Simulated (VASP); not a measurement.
All values below come from optB86b-vdW, VASP's PBE PAW potentials (set 64) (plane waves; VASP 6.6.1).

Input for VASP

### POSCAR
```
ZrS2
1
    1.8646366707    -3.2296454739     0.0000000000
    1.8646366707     3.2296454739     0.0000000000
    0.0000000000     0.0000000000     5.9401064847
Zr S
1 2
Direct
  0.0000000000   0.0000000000   0.0000000000
  0.3333330000   0.6666670000   0.2501099565
  0.6666670000   0.3333330000   0.7498900435
```

**INCAR**
```
LASPH = .TRUE.   ! aspherical one-centre terms
NELM = 100   ! most electronic steps
PARAM2 = 1.0
AGGAC = 0.0
LWAVE = .FALSE.
SIGMA = 0.05   ! width (eV)
LMAXMIX = 4   ! l cut-off of mixed one-centre charges
EDIFF = 1E-7   ! SCF stop (eV)
LCHARG = .FALSE.
GGA = MK
SYSTEM = ZrS2
ISMEAR = 0   ! Gaussian
LUSE_VDW = .TRUE.
LREAL = .FALSE.   ! projection in real space or not
IBRION = 2
PREC = Accurate
ENCUT = 520
EDIFFG = -0.01   ! ionic stop
PARAM1 = 0.1234
ALGO = Normal   ! blocked Davidson
ISIF = 4   ! ions and shape, fixed volume
NSW = 30   ! most ionic steps
```

File KPOINTS:
```
Automatic mesh
0
Gamma
7 7 4
0 0 0
```

POTCAR, in this order: Zr_sv S (PBE.64 set). Program: vasp_std.

What VASP printed:

### OSZICAR
```
       N       E                     dE             d eps       ncg     rms          rms(c)
DAV:   1     0.179528314918E+03    0.17953E+03   -0.12132E+04   896   0.138E+03
DAV:   2    -0.852542346207E+01   -0.18805E+03   -0.18555E+03  1216   0.314E+02
DAV:   3    -0.181327101868E+02   -0.96073E+01   -0.95965E+01  1568   0.671E+01
DAV:   4    -0.184052904670E+02   -0.27258E+00   -0.27255E+00  1256   0.909E+00
DAV:   5    -0.184106492923E+02   -0.53588E-02   -0.53587E-02  1456   0.114E+00    0.147E+01
DAV:   6    -0.161426872104E+02    0.22680E+01   -0.10316E+01  1056   0.169E+01    0.770E+00
DAV:   7    -0.160958655112E+02    0.46822E-01   -0.60814E-01  1392   0.484E+00    0.373E+00
DAV:   8    -0.160970531611E+02   -0.11876E-02   -0.99466E-02  1192   0.214E+00    0.648E-01
DAV:   9    -0.160984388328E+02   -0.13857E-02   -0.12129E-02  1296   0.767E-01    0.489E-01
DAV:  10    -0.160987780877E+02   -0.33925E-03   -0.16238E-03  1264   0.310E-01    0.157E-01
DAV:  11    -0.160987763840E+02    0.17037E-05   -0.16287E-04  1144   0.784E-02    0.543E-02
DAV:  12    -0.160987969882E+02   -0.20604E-04   -0.52347E-05  1264   0.517E-02    0.256E-02
DAV:  13    -0.160987970280E+02   -0.39855E-07   -0.14786E-06  1304   0.759E-03    0.150E-02
DAV:  14    -0.160987971339E+02   -0.10582E-06   -0.11793E-06  1200   0.755E-03    0.100E-03
DAV:  15    -0.160987972089E+02   -0.75075E-07   -0.80832E-08   888   0.193E-03
   1 F= -.16098797E+02 E0= -.16098797E+02  d E =-.160988E+02
       N       E                     dE             d eps       ncg     rms          rms(c)
DAV:   1    -0.161256193334E+02   -0.26822E-01   -0.23573E+00   896   0.860E+00    0.122E+00
DAV:   2    -0.161285303986E+02   -0.29111E-02   -0.10589E-01   984   0.205E+00    0.492E-01
DAV:   3    -0.161278052361E+02    0.72516E-03   -0.30351E-03  1456   0.365E-01    0.305E-01
DAV:   4    -0.161274961240E+02    0.30911E-03   -0.28867E-03  1000   0.320E-01    0.714E-02
DAV:   5    -0.161274767823E+02    0.19342E-04   -0.23431E-04  1120   0.997E-02    0.356E-02
DAV:   6    -0.161274628892E+02    0.13893E-04   -0.98690E-05  1040   0.555E-02    0.169E-02
DAV:   7    -0.161274644347E+02   -0.15455E-05   -0.99959E-06  1144   0.204E-02    0.517E-03
DAV:   8    -0.161274642241E+02    0.21067E-06   -0.12886E-06  1024   0.703E-03    0.365E-03
DAV:   9    -0.161274642180E+02    0.60297E-08   -0.20632E-07   840   0.313E-03
   2 F= -.16127464E+02 E0= -.16127464E+02  d E =-.286670E-01
       N       E                     dE             d eps       ncg     rms          rms(c)
DAV:   1    -0.161386468274E+02   -0.11183E-01   -0.36104E+00   896   0.106E+01    0.157E+00
DAV:   2    -0.161428551415E+02   -0.42083E-02   -0.16127E-01   992   0.253E+00    0.626E-01
DAV:   3    -0.161416675817E+02    0.11876E-02   -0.46156E-03  1424   0.452E-01    0.396E-01
DAV:   4    -0.161411839104E+02    0.48367E-03   -0.44333E-03   984   0.396E-01    0.870E-02
DAV:   5    -0.161411532233E+02    0.30687E-04   -0.35822E-04  1112   0.124E-01    0.442E-02
DAV:   6    -0.161411344178E+02    0.18806E-04   -0.15575E-04  1032   0.699E-02    0.217E-02
DAV:   7    -0.161411360970E+02   -0.16792E-05   -0.15449E-05  1152   0.256E-02    0.544E-03
DAV:   8    -0.161411358580E+02    0.23897E-06   -0.19913E-06  1024   0.880E-03    0.331E-03
DAV:   9    -0.161411358609E+02   -0.28476E-08   -0.32307E-07  1080   0.385E-03
   3 F= -.16141136E+02 E0= -.16141136E+02  d E =-.423387E-01
       N       E                     dE             d eps       ncg     rms          rms(c)
DAV:   1    -0.161671107113E+02   -0.25975E-01   -0.11613E+00   896   0.854E+00    0.893E-01
DAV:   2    -0.161497320808E+02    0.17379E-01   -0.72881E-02  1048   0.178E+00    0.444E-01
DAV:   3    -0.161470261427E+02    0.27059E-02   -0.63984E-03  1184   0.529E-01    0.188E-01
DAV:   4    -0.161463147180E+02    0.71142E-03   -0.18584E-03  1240   0.304E-01    0.613E-02
DAV:   5    -0.161462871823E+02    0.27536E-04   -0.22091E-04  1216   0.934E-02    0.272E-02
DAV:   6    -0.161462903988E+02   -0.32164E-05   -0.23888E-05  1192   0.320E-02    0.120E-02
DAV:   7    -0.161462920768E+02   -0.16781E-05   -0.66029E-06  1088   0.166E-02    0.514E-03
DAV:   8    -0.161462923658E+02   -0.28894E-06   -0.38739E-07  1200   0.533E-03    0.224E-03
DAV:   9    -0.161462923579E+02    0.78394E-08   -0.24070E-07   696   0.270E-03
   4 F= -.16146292E+02 E0= -.16146292E+02  d E =-.515650E-02
       N       E                     dE             d eps       ncg     rms          rms(c)
DAV:   1    -0.161581892633E+02   -0.11897E-01   -0.59621E-01   896   0.612E+00    0.639E-01
DAV:   2    -0.161491941217E+02    0.89951E-02   -0.37751E-02  1048   0.128E+00    0.319E-01
DAV:   3    -0.161478073027E+02    0.13868E-02   -0.32728E-03  1192   0.378E-01    0.134E-01
DAV:   4    -0.161474361065E+02    0.37120E-03   -0.95396E-04  1232   0.219E-01    0.446E-02
DAV:   5    -0.161474210305E+02    0.15076E-04   -0.11378E-04  1200   0.674E-02    0.197E-02
DAV:   6    -0.161474226103E+02   -0.15798E-05   -0.12416E-05  1184   0.231E-02    0.860E-03
DAV:   7    -0.161474234610E+02   -0.85071E-06   -0.33814E-06  1072   0.118E-02    0.369E-03
DAV:   8    -0.161474235964E+02   -0.13538E-06   -0.19632E-07   936   0.386E-03    0.161E-03
DAV:   9    -0.161474235827E+02    0.13695E-07   -0.11256E-07   504   0.204E-03
   5 F= -.16147424E+02 E0= -.16147424E+02  d E =-.628772E-02
       N       E                     dE             d eps       ncg     rms          rms(c)
DAV:   1    -0.161474900283E+02   -0.66432E-04   -0.13531E-03   896   0.292E-01    0.302E-02
DAV:   2    -0.161474696495E+02    0.20379E-04   -0.84039E-05  1056   0.605E-02    0.151E-02
DAV:   3    -0.161474665779E+02    0.30716E-05   -0.75083E-06  1200   0.180E-02    0.631E-03
DAV:   4    -0.161474658278E+02    0.75012E-06   -0.20555E-06  1240   0.101E-02    0.217E-03
DAV:   5    -0.161474657731E+02    0.54703E-07   -0.24239E-07   736   0.322E-03
   6 F= -.16147466E+02 E0= -.16147466E+02  d E =-.632991E-02
       N       E                     dE             d eps       ncg     rms          rms(c)
DAV:   1    -0.161474928716E+02   -0.27044E-04   -0.54490E-03   896   0.415E-01    0.543E-02
DAV:   2    -0.161474965693E+02   -0.36977E-05   -0.23811E-04   984   0.984E-02    0.232E-02
DAV:   3    -0.161474949444E+02    0.16250E-05   -0.76856E-06  1392   0.182E-02    0.143E-02
DAV:   4    -0.161474945971E+02    0.34721E-06   -0.53968E-06   992   0.141E-02    0.303E-03
DAV:   5    -0.161474945542E+02    0.42941E-07   -0.44540E-07  1008   0.439E-03
   7 F= -.16147495E+02 E0= -.16147495E+02  d E =-.287811E-04
```

### OUTCAR
```
------------------------ aborting loop because EDIFF is reached ----------------------------------------
  FORCE on cell =-STRESS in cart. coord.  units (eV):
  Direction    XX          YY          ZZ          XY          YZ          ZX
  --------------------------------------------------------------------------------------
  Total       -0.5755559     -0.5755559     -0.5852067     -0.0000000      0.0000000      0.0000000
  in kB      -12.8891644    -12.8891645    -13.1052888     -0.0000000      0.0000000      0.0000000
  external PRESSURE =     -12.9612059 kB  Pullay stress =       0.0000000 kB
  volume of cell :       71.54
      direct lattice vectors                 reciprocal lattice vectors
     1.839174128 -3.185543049 -0.000000000     0.271861154 -0.156959109  0.000000000
     1.839174128  3.185543049  0.000000000     0.271861154  0.156959109  0.000000000
    -0.000000000 -0.000000000  6.105721281     0.000000000 -0.000000000  0.163780814
 POSITION                                       TOTAL-FORCE (eV/Angst)
 -----------------------------------------------------------------------------------
      0.00000     -0.00000     -0.00000         0.000000     -0.000000      0.000000
      1.83917      1.06185      1.45509         0.000000      0.000000     -0.004164
      1.83917     -1.06185      4.65063        -0.000000     -0.000000      0.004164
 -----------------------------------------------------------------------------------
    total drift:                               -0.000000      0.000000      0.000000
  FREE ENERGIE OF THE ION-ELECTRON SYSTEM (eV)
  ---------------------------------------------------
  free  energy   TOTEN  =       -16.1474945542 eV

  energy  without entropy=      -16.1474945542  energy(sigma->0) =      -16.14749455

 reached required accuracy - stopping structural energy minimisation
```
(Selected blocks of OUTCAR.)

CONTCAR:
```
ZrS2
   1.00000000000000
     1.8391741276317641   -3.1855430490487020   -0.0000000000000000
     1.8391741276317641    3.1855430490487020    0.0000000000000000
    -0.0000000000000000   -0.0000000000000000    6.1057212807528316
  Zr              S
     1     2
Direct
     0.0000000000000000    0.0000000000000000    0.0000000000000000
     0.3333330000000032    0.6666669999999968    0.2383162614296556
     0.6666669999999968    0.3333330000000032    0.7616837385703443
```

### OUTCAR
```
 val. band max:        3.9598473734   @ k =   0.1429   0.0000   0.0000

 cond. band min:       5.0201970693   @ k =   0.4286   0.0000   0.5000


 Fermi energy:         4.3221776115

 k-point     1 :       0.0000    0.0000    0.0000
  band No.  band energies     occupation
      1     -44.9739      2.00000
      2     -23.0417      2.00000
      3     -22.8983      2.00000
      4     -22.8983      2.00000
      5      -8.5164      2.00000
      6      -7.1639      2.00000
      7      -0.2016      2.00000
      8       1.3157      2.00000
      9       1.3157      2.00000
     10       3.9096      2.00000
     11       3.9487      2.00000
     12       3.9487      2.00000
     13       5.5958      0.00000
     14       5.5958      0.00000
     15       6.3490      0.00000
     16       8.9613      0.00000

 k-point     2 :       0.1429    0.0000    0.0000
  band No.  band energies     occupation
      1     -44.9705      2.00000
      2     -23.0315      2.00000
      3     -22.9464      2.00000
      4     -22.9087      2.00000
      5      -8.3170      2.00000
      6      -7.2075      2.00000
      7       0.0703      2.00000
      8       1.1111      2.00000
      9       1.4325      2.00000
     10       2.8158      2.00000
     11       3.4742      2.00000
     12       3.9598      2.00000
     13       5.6604      0.00000
     14       6.1614      0.00000
     15       6.5811      0.00000
     16       8.5662      0.00000

 k-point     3 :       0.2857    0.0000    0.0000
  band No.  band energies     occupation
      1     -44.9628      2.00000
      2     -23.0534      2.00000
      3     -23.0074      2.00000
      4     -22.9319      2.00000
      5      -7.8514      2.00000
      6      -7.2846      2.00000
      7       0.5707      2.00000
      8       1.0528      2.00000
      9       1.2881      2.00000
     10       1.6110      2.00000
     11       2.9767      2.00000
     12       3.4003      2.00000
     13       5.3919      0.00000
...
```

The compound is ZrS2 in the 1T layered structure. This cell is one point of a volume scan, at 1.06 of the reference volume. Symmetry was kept, so distortions that lower it aren't found.
